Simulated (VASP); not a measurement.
Cl at a quarter monolayer on a four-layer 2×2 slab of Pt (fcc) (100), all atoms relaxed within the fourfold symmetry of the starting site, so that Cl can't slide sideways and a site needn't be a true minimum. Method: PBE GGA, VASP's PBE PAW potentials (set 64) (plane waves; VASP). Settings: PREC = Normal, EDIFF = 1E-5, 400 eV cut-off, 5×5×1 Γ-centred mesh, first-order Methfessel-Paxton smearing of 0.10 eV, potentials Pt Cl.

Adsorption energies count from the clean slab and half a Cl2 molecule; negative means bound. No zero-point terms.

Unless said otherwise, spin-orbit coupling is left out, though it shifts the bands of the heavy elements here.

```csv
starting site,adsorption energy (eV),Pt neighbours at the end,shortest bond to Pt (Å),height above the top layer (Å),change of the top face's work function (eV)
ontop,(withheld),(withheld),(withheld),(withheld),(withheld)
hollow,-1.17,4,2.61,1.65,-0.40
```

### Question
What belongs in the gaps?

### Answer

- ontop, adsorption energy (eV): -1.17
- ontop, Pt neighbours at the end: 1
- ontop, shortest bond to Pt (Å): 2.26
- ontop, height above the top layer (Å): 2.40
- ontop, change of the top face's work function (eV): +0.74

Runs of the series that failed, ran out of time, didn't relax or are held back are left out.
